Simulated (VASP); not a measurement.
Computed with r2SCAN meta-GGA, VASP's PBE PAW potentials (set 64) (plane waves; VASP).

Input for VASP

**POSCAR**
```
Cd
1
    1.4910966639    -2.5826554783    -0.0000000000
    1.4910966639     2.5826554783    -0.0000000000
    0.0000000000    -0.0000000000     5.5689513356
Cd
2
Direct
  0.3333330000   0.6666670000   0.2500000000
  0.6666670000   0.3333330000   0.7500000000
```

**INCAR**
```
! general
SYSTEM  = Cd
PREC    = Accurate
ENCUT   = 480   ! plane-wave cut-off (eV)
LREAL   = .FALSE.
LASPH   = .TRUE.   ! aspherical one-centre terms

! electronic loop
EDIFF   = 1E-7
NELM    = 100
ALGO    = Normal   ! blocked Davidson
LMAXMIX = 4   ! l cut-off of mixed one-centre charges
LMIXTAU = .TRUE.

! smearing
ISMEAR  = 1   ! Methfessel-Paxton
SIGMA   = 0.1   ! width (eV)

! functional
METAGGA = R2SCAN

! ions
ISIF    = 2   ! forces and stress, cell fixed

! output
LWAVE   = .FALSE.
LCHARG  = .FALSE.
```

### KPOINTS
```
Automatic mesh
0
Gamma
14 14 6
0 0 0
```

POTCAR, in this order: Cd (PBE.64 set). Program: vasp_std.

Output

**OSZICAR**
```
       N       E                     dE             d eps       ncg     rms          rms(c)
DAV:   1     0.119250936172E+03    0.11925E+03   -0.13268E+04  3072   0.147E+03
DAV:   2    -0.438964687505E+02   -0.16315E+03   -0.15991E+03  3152   0.370E+02
DAV:   3    -0.473238098493E+02   -0.34273E+01   -0.34236E+01  3824   0.652E+01
DAV:   4    -0.473281441911E+02   -0.43343E-02   -0.43343E-02  3512   0.203E+00
DAV:   5    -0.473281600764E+02   -0.15885E-04   -0.15885E-04  3816   0.115E-01    0.493E+00
DAV:   6    -0.418235723338E+02    0.55046E+01   -0.47641E+00  3080   0.324E+01    0.645E+00
DAV:   7    -0.406082940162E+02    0.12153E+01   -0.15228E-01  3192   0.597E+00    0.477E+00
DAV:   8    -0.411548459790E+02   -0.54655E+00   -0.26577E-01  3120   0.625E+00    0.582E-01
DAV:   9    -0.398280530967E+02    0.13268E+01   -0.23036E-01  3088   0.519E+00    0.472E-01
DAV:  10    -0.401220019562E+02   -0.29395E+00   -0.89538E-02  3184   0.249E+00    0.241E-01
DAV:  11    -0.401298989244E+02   -0.78970E-02   -0.15502E-03  3728   0.362E-01    0.145E-01
DAV:  12    -0.401015852891E+02    0.28314E-01   -0.55892E-03  3256   0.654E-01    0.535E-01
DAV:  13    -0.401693714473E+02   -0.67786E-01   -0.41794E-02  3152   0.175E+00    0.271E-01
DAV:  14    -0.401697658832E+02   -0.39444E-03   -0.78722E-04  3496   0.292E-01    0.149E-01
DAV:  15    -0.401698461310E+02   -0.80248E-04   -0.19474E-05  3640   0.368E-02    0.159E-01
DAV:  16    -0.401699707542E+02   -0.12462E-03   -0.28036E-04  3392   0.154E-01    0.116E-01
DAV:  17    -0.401699888167E+02   -0.18062E-04   -0.30842E-04  3264   0.150E-01    0.269E-02
DAV:  18    -0.401699795926E+02    0.92241E-05   -0.37996E-06  3688   0.183E-02    0.213E-02
DAV:  19    -0.401699813362E+02   -0.17436E-05   -0.17565E-06  3296   0.160E-02    0.859E-03
DAV:  20    -0.401700318627E+02   -0.50526E-04   -0.79810E-05  3168   0.620E-02    0.689E-03
DAV:  21    -0.401700311458E+02    0.71684E-06   -0.12094E-06  3320   0.909E-03    0.421E-03
DAV:  22    -0.401700308664E+02    0.27943E-06   -0.25976E-07  2544   0.446E-03    0.265E-03
DAV:  23    -0.401700312848E+02   -0.41846E-06   -0.18214E-07  2488   0.371E-03    0.198E-03
DAV:  24    -0.401700316743E+02   -0.38948E-06   -0.44316E-07  2640   0.664E-03    0.157E-03
DAV:  25    -0.401700319369E+02   -0.26261E-06   -0.55071E-08  1936   0.207E-03    0.568E-04
DAV:  26    -0.401700318446E+02    0.92342E-07   -0.37744E-09  1592   0.669E-04
   1 F= -.40170032E+02 E0= -.40169978E+02  d E =-.160440E-03
```

### OUTCAR
```
------------------------ aborting loop because EDIFF is reached ----------------------------------------
  FORCE on cell =-STRESS in cart. coord.  units (eV):
  Direction    XX          YY          ZZ          XY          YZ          ZX
  --------------------------------------------------------------------------------------
  Total        0.3057768      0.3057768      0.3008998      0.0000000      0.0000000      0.0000000
  in kB       11.4219267     11.4219293     11.2397547      0.0000000      0.0000000      0.0000000
  external PRESSURE =      11.3612036 kB  Pullay stress =       0.0000000 kB
  volume of cell :       42.89
      direct lattice vectors                 reciprocal lattice vectors
     1.491096664 -2.582655478  0.000000000     0.335323666 -0.193599187  0.000000000
     1.491096664  2.582655478  0.000000000     0.335323666  0.193599187  0.000000000
     0.000000000  0.000000000  5.568951336     0.000000000  0.000000000  0.179567021
 POSITION                                       TOTAL-FORCE (eV/Angst)
 -----------------------------------------------------------------------------------
      1.49110      0.86089      1.39224        -0.000000     -0.000000      0.000000
      1.49110     -0.86089      4.17671         0.000000      0.000000      0.000000
 -----------------------------------------------------------------------------------
    total drift:                               -0.000000      0.000192      0.000002
  FREE ENERGIE OF THE ION-ELECTRON SYSTEM (eV)
  ---------------------------------------------------
  free  energy   TOTEN  =       -40.1700318446 eV

  energy  without entropy=      -40.1698714041  energy(sigma->0) =      -40.16997836
```
(Selected blocks of OUTCAR.)

The compound is Cd in the hcp structure. The cell was held fixed and is not relaxed at this level, as the remaining pressure shows.
